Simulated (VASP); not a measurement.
Here is a VASP 6.6.1 calculation.

INCAR

```
ALGO = Normal
EDIFF = 1E-7
ENCUT = 520
GGA = PE
ISIF = 2
ISMEAR = -1
LASPH = T
LCHARG = T
LELF = T
LREAL = F
LVHAR = T
LWAVE = F
NBANDS = 20
NELM = 100
PREC = Accurate
SIGMA = 0.05
```

File KPOINTS:

```
k-points
0
Gamma
  9 9 9
```

POSCAR

```
Be2SnCl
1.0
    1.8092311600      1.0445601000      6.1758609800
   -1.8092311600      1.0445601000      6.1758609800
    0.0000000000     -2.0891201900      6.1758609800
Be Sn Cl
2 1 1
Direct
    0.2423799900      0.2423799900      0.2423799900
    0.7576200100      0.7576200100      0.7576200100
    0.5000000000      0.5000000000      0.5000000000
    0.0000000000      0.0000000000      0.0000000000
```

Potentials or basis: VASP PAW PBE potentials, release 64 (Be, Sn_d, Cl).

Run with:

```bash
$ cat potpaw_PBE.64/Be/POTCAR potpaw_PBE.64/Sn_d/POTCAR potpaw_PBE.64/Cl/POTCAR > POTCAR
$ mpirun -np 1 vasp_std > vasp.out
```

Q: Predict the largest force.

A: 0.269 eV/Å.

Q: Estimate the band gap on the k mesh.

A: None (metal or under the smearing width).

Q: Predict the pressure.

A: 0.9 GPa.

Forces in eV/Å, atoms in the order of the input:
```
Be   0.000  0.000  0.269
Be   0.000  0.000 -0.269
Sn   0.000  0.000  0.000
Cl   0.000  0.000  0.000
```

Caveat: an odd number of electrons without spin polarisation forces a metal; a magnetic or distorted state may lie lower.

The PBE single point behind this (4 atoms in its input) needed 3.9 min on one MPI rank of Intel Xeon Platinum 8488C (Sapphire Rapids). The host was shared with other jobs, which can slow a run.
